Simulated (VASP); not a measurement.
# RbCl (RbCl (110), 12 units) in VASP: single point with PBEsol

Aim: the single point of RbCl (RbCl (110), 12 units) with PBEsol.

Everything below comes from runs of VASP 6.6.1. Logs are shortened: lines on timing, memory, paths and dates and some standing lists are left out, and cuts for length are marked.

### Step 1. The cell of the first run

The cell holds a slab with vacuum, 24 atoms: a = 4.653 Å, b = 6.580 Å, c = 43.590 Å, α = 90.00°, β = 90.00°, γ = 90.00°.

### Step 2. Single point, PBEsol

The input, INCAR:

```
ALGO = Normal
DIPOL = 0.5 0.5 0.500
EDIFF = 1E-6
ENCUT = 520
GGA = PS
IDIPOL = 3
ISIF = 2
ISMEAR = 0
KPAR = 4
LASPH = T
LCHARG = F
LDIPOL = T
LREAL = Auto
LWAVE = F
NBANDS = 114
NELM = 100
PREC = Accurate
SIGMA = 0.01
```

The input, KPOINTS:

```
k-points
0
Gamma
  6 4 1
```

The input, POSCAR:

```
RbCl
1.0
    4.6527626200      0.0000000000      0.0000000000
    0.0000000000      6.5800000000      0.0000000000
    0.0000000000      0.0000000000     43.5901944111
Rb Cl
12 12
Direct
    0.5000000000      0.5000000000      0.2120850669
    0.0000000000      0.0000000000      0.2612075020
    0.5000000000      0.5000000000      0.3153921244
    0.0000000000      0.0000000000      0.3678297077
    0.5000000000      0.5000000000      0.4207692144
    0.0000000000      0.0000000000      0.4735862182
    0.5000000000      0.5000000000      0.5264137820
    0.0000000000      0.0000000000      0.5792307853
    0.5000000000      0.5000000000      0.6321702929
    0.0000000000      0.0000000000      0.6846078760
    0.5000000000      0.5000000000      0.7387925003
    0.0000000000      0.0000000000      0.7879149354
    0.5000000000      0.0000000000      0.2113553381
    0.0000000000      0.5000000000      0.2613922306
    0.5000000000      0.0000000000      0.3153751699
    0.0000000000      0.5000000000      0.3678019411
    0.5000000000      0.0000000000      0.4208052153
    0.0000000000      0.5000000000      0.4735498357
    0.5000000000      0.0000000000      0.5264501620
    0.0000000000      0.5000000000      0.5791947828
    0.5000000000      0.0000000000      0.6321980556
    0.0000000000      0.5000000000      0.6846248285
    0.5000000000      0.0000000000      0.7386077697
    0.0000000000      0.5000000000      0.7886446653
```

Potentials or basis: VASP PAW PBE potentials, release 64 (Rb_sv, Cl).

The run is started by

```bash
$ cat potpaw_PBE.64/Rb_sv/POTCAR potpaw_PBE.64/Cl/POTCAR > POTCAR
$ mpirun -np 4 vasp_std > vasp.out
```

OUTCAR:

```text
EDIFF = 1E-6
   ENCUT = 520
   GGA = PS
   ISIF = 2
   ISMEAR = 0
   LASPH = T
   LREAL = Auto
   NELM = 100
   PREC = Accurate

 ion  position               nearest neighbor table
   1  0.500  0.500  0.212-  14 3.17  14 3.17  13 3.29  13 3.29   3 4.50   2 4.56   2 4.56   2 4.56
                             2 4.56
   2  0.000  0.000  0.261-  13 3.18  13 3.18  14 3.29  14 3.29  15 3.31  15 3.31   1 4.56   1 4.56
                             1 4.56   1 4.56   4 4.65   3 4.67   3 4.67   3 4.67   3 4.67
   3  0.500  0.500  0.315-  16 3.26  16 3.26  15 3.29  15 3.29  14 3.31  14 3.31   1 4.50   5 4.59
                             4 4.63   4 4.63   4 4.63   4 4.63   2 4.67   2 4.67   2 4.67   2 4.67
   4  0.000  0.000  0.368-  15 3.26  15 3.26  17 3.28  17 3.28  16 3.29  16 3.29   6 4.61   3 4.63
                             3 4.63   3 4.63   3 4.63   5 4.64   5 4.64   5 4.64   5 4.64   2 4.65
   5  0.500  0.500  0.421-  18 3.27  18 3.27  16 3.28  16 3.28  17 3.29  17 3.29   3 4.59   7 4.61
                             6 4.64   6 4.64   6 4.64   6 4.64   4 4.64   4 4.64   4 4.64   4 4.64
   6  0.000  0.000  0.474-  17 3.27  17 3.27  19 3.27  19 3.27  18 3.29  18 3.29   8 4.61   4 4.61
                             5 4.64   5 4.64   5 4.64   5 4.64   7 4.64   7 4.64   7 4.64   7 4.64
   7  0.500  0.500  0.526-  20 3.27  20 3.27  18 3.27  18 3.27  19 3.29  19 3.29   5 4.61   9 4.61
                             8 4.64   8 4.64   8 4.64   8 4.64   6 4.64   6 4.64   6 4.64   6 4.64
   8  0.000  0.000  0.579-  19 3.27  19 3.27  21 3.28  21 3.28  20 3.29  20 3.29  10 4.59   6 4.61
                             7 4.64   7 4.64   7 4.64   7 4.64   9 4.64   9 4.64   9 4.64   9 4.64
   9  0.500  0.500  0.632-  22 3.26  22 3.26  20 3.28  20 3.28  21 3.29  21 3.29   7 4.61  10 4.63
                            10 4.63  10 4.63  10 4.63   8 4.64   8 4.64   8 4.64   8 4.64  11 4.65
  10  0.000  0.000  0.685-  21 3.26  21 3.26  22 3.29  22 3.29  23 3.31  23 3.31  12 4.50   8 4.59
                             9 4.63   9 4.63   9 4.63   9 4.63  11 4.67  11 4.67  11 4.67  11 4.67
  11  0.500  0.500  0.739-  24 3.18  24 3.18  23 3.29  23 3.29  22 3.31  22 3.31  12 4.56  12 4.56
                            12 4.56  12 4.56   9 4.65  10 4.67  10 4.67  10 4.67  10 4.67
  12  0.000  0.000  0.788-  23 3.17  23 3.17  24 3.29  24 3.29  10 4.50  11 4.56  11 4.56  11 4.56
                            11 4.56
  13  0.500  0.000  0.211-   2 3.18   2 3.18   1 3.29   1 3.29
  14  0.000  0.500  0.261-   1 3.17   1 3.17   2 3.29   2 3.29   3 3.31   3 3.31
  15  0.500  0.000  0.315-   4 3.26   4 3.26   3 3.29   3 3.29   2 3.31   2 3.31
  16  0.000  0.500  0.368-   3 3.26   3 3.26   5 3.28   5 3.28   4 3.29   4 3.29
  17  0.500  0.000  0.421-   6 3.27   6 3.27   4 3.28   4 3.28   5 3.29   5 3.29
  18  0.000  0.500  0.474-   5 3.27   5 3.27   7 3.27   7 3.27   6 3.29   6 3.29
  19  0.500  0.000  0.526-   8 3.27   8 3.27   6 3.27   6 3.27   7 3.29   7 3.29
  20  0.000  0.500  0.579-   7 3.27   7 3.27   9 3.28   9 3.28   8 3.29   8 3.29
  21  0.500  0.000  0.632-  10 3.26  10 3.26   8 3.28   8 3.28   9 3.29   9 3.29
  22  0.000  0.500  0.685-   9 3.26   9 3.26  10 3.29  10 3.29  11 3.31  11 3.31
  23  0.500  0.000  0.739-  12 3.17  12 3.17  11 3.29  11 3.29  10 3.31  10 3.31
  24  0.000  0.500  0.789-  11 3.18  11 3.18  12 3.29  12 3.29

  LATTYP: Found a simple orthorhombic cell.
 ALAT       =     4.6527626200
 B/A-ratio  =     1.4142135624
 C/A-ratio  =     9.3686693200

  Lattice vectors:

[... 192 lines left out ...]
   LEPSILON=     F    determine dielectric tensor
   LRPA    =     F    only Hartree local field effects (RPA)
 non-spin polarized calculation
 Gauss-broadening in eV      SIGMA  =   0.01
  energy-cutoff  :      520.00
  volume of cell :     1334.52
 maximum number of plane-waves:     36036
 NGX is ok and might be reduce to    36
   NGX = 17   NGY = 25   NGZ =163

 dipolmoment           0.000000      0.000000     -0.000000 electrons x Angstroem

 number of electron     191.9999986 magnetization

 dipolmoment           0.000000      0.000000      0.000010 electrons x Angstroem

 Free energy of the ion-electron system (eV)
  ---------------------------------------------------
  ext. energy  EPLUGINS =         0.00000000
  ---------------------------------------------------
  free energy    TOTEN  =       -81.81621333 eV

  energy without entropy =      -81.81621333  energy(sigma->0) =      -81.81621333

 E-fermi :  -2.8724     XC(G=0):  -5.0051

 val. band max:       -2.9719557857   @ k =   0.0000   0.0000   0.0000
 cond. band min:       1.3477330669   @ k =   0.0000   0.0000   0.0000
 fundamental gap:      4.3196888527
 Fermi energy:        -2.8724127603

 k-point     1 :       0.0000    0.0000    0.0000
  band No.  band energies     occupation
      1     -27.9523      2.00000
      2     -27.9522      2.00000
      3     -27.3825      2.00000
      4     -27.3824      2.00000
      5     -27.3192      2.00000
      6     -27.3153      2.00000
[... 1321 lines left out ...]
    107       4.1374      0.00000
    108       4.1377      0.00000
 [bands above 108 left out]

------------------------ aborting loop because EDIFF is reached ----------------------------------------

 vacuum level on the upper side and lower side of the slab       (xc-potential included)        -0.127        -0.127

  FORCE on cell =-STRESS in cart. coord.  units (eV):
  Direction    XX          YY          ZZ          XY          YZ          ZX
  --------------------------------------------------------------------------------------
  -------------------------------------------------------------------------------------
  Total        0.7084797     -3.3252312      0.1012259      0.0000000      0.0000000      0.0000000
  in kB        0.8505746     -3.9921498      0.1215280      0.0000000      0.0000000      0.0000000
  external PRESSURE =      -1.0066824 kB  Pullay stress =       0.0000000 kB

 VOLUME and BASIS-vectors are now :
 -----------------------------------------------------------------------------
  energy-cutoff  :      520.00
  volume of cell :     1334.52
      direct lattice vectors                 reciprocal lattice vectors
     4.652762620  0.000000000  0.000000000     0.214926073  0.000000000  0.000000000
     0.000000000  6.580000000  0.000000000     0.000000000  0.151975684  0.000000000
     0.000000000  0.000000000 43.590194411     0.000000000  0.000000000  0.022940939

 POSITION                                       TOTAL-FORCE (eV/Angst)
 -----------------------------------------------------------------------------------
      2.32638      3.29000      9.24483         0.000000      0.000000     -0.006902
      0.00000      0.00000     11.38609         0.000000      0.000000      0.001918
      2.32638      3.29000     13.74800         0.000000      0.000000     -0.000029
      0.00000      0.00000     16.03377         0.000000      0.000000      0.001097
      2.32638      3.29000     18.34141         0.000000      0.000000      0.001082
      0.00000      0.00000     20.64372         0.000000      0.000000      0.000018
[... 16 lines left out ...]
      2.32638      0.00000     32.19606         0.000000      0.000000     -0.003309
      0.00000      3.29000     34.37717         0.000000      0.000000      0.007830
 -----------------------------------------------------------------------------------
    total drift:                                0.000000      0.000000      0.001464

  FREE ENERGIE OF THE ION-ELECTRON SYSTEM (eV)
  ---------------------------------------------------
  free  energy   TOTEN  =       -81.8162133291 eV

  energy  without entropy=      -81.8162133291  energy(sigma->0) =      -81.81621333

 vacuum level on the upper side and lower side of the slab         2.599         2.599
```

stdout:

```text
POSCAR found type information on POSCAR RbCl
 POSCAR found :  2 types and      24 ions
 scaLAPACK will be used
 -----------------------------------------------------------------------------
|                                                                             |
|                                                                             |
|     You enforced a specific xc type in the INCAR file but a different       |
|     I HOPE YOU KNOW WHAT YOU ARE DOING!                                     |
|                                                                             |
 -----------------------------------------------------------------------------

 LDA part: xc-table for (Slater+PW92), standard interpolation
 POSCAR, INCAR and KPOINTS ok, starting setup
 FFT: planning ... GRIDC
 FFT: planning ... GRID_SOFT
 FFT: planning ... GRID
 WAVECAR not read
 entering main loop
```

It took 13 min on 4 MPI ranks of Intel Xeon 6975P-C (Granite Rapids), shared host; peak memory 1.7 GiB.

Results:

```yaml
Free_energy: -81.8162 eV
Largest_force: 0.008 eV/Å
Band_gap_on_the_k_mesh: 4.32 eV, direct
```

Forces on the atoms (eV/Å):
```
Rb   0.000  0.000 -0.007
Rb   0.000  0.000  0.002
Rb   0.000  0.000  0.000
Rb   0.000  0.000  0.001
Rb   0.000  0.000  0.001
Rb   0.000  0.000  0.000
Rb   0.000  0.000  0.000
Rb   0.000  0.000 -0.001
Rb   0.000  0.000 -0.001
Rb   0.000  0.000  0.000
Rb   0.000  0.000 -0.002
Rb   0.000  0.000  0.007
Cl   0.000  0.000 -0.008
Cl   0.000  0.000  0.003
Cl   0.000  0.000 -0.001
Cl   0.000  0.000  0.000
Cl   0.000  0.000 -0.002
Cl   0.000  0.000  0.000
Cl   0.000  0.000  0.000
Cl   0.000  0.000  0.002
Cl   0.000  0.000  0.000
Cl   0.000  0.000  0.001
Cl   0.000  0.000 -0.003
Cl   0.000  0.000  0.008
```

Levels at points of the mesh, in eV from the valence-band top:
```
           k point  band 93  band 94  band 95  band 96  band 97  band 98  band 99  band 100
(0.00, 0.00, 0.00)    -0.18    -0.18     0.00     0.00     4.32     4.37     4.64      5.01
(0.50, 0.00, 0.00)    -0.18    -0.18    -0.11    -0.11     5.63     5.63     5.79      5.79
(0.00, 0.50, 0.00)    -0.19    -0.19    -0.02    -0.02     5.11     5.11     5.85      5.85
(0.50, 0.50, 0.00)    -0.29    -0.29    -0.14    -0.14     6.32     6.32     6.91      6.91
```

Caveat: the PAW data sets were made with another functional, which shifts forces and pressure a little.
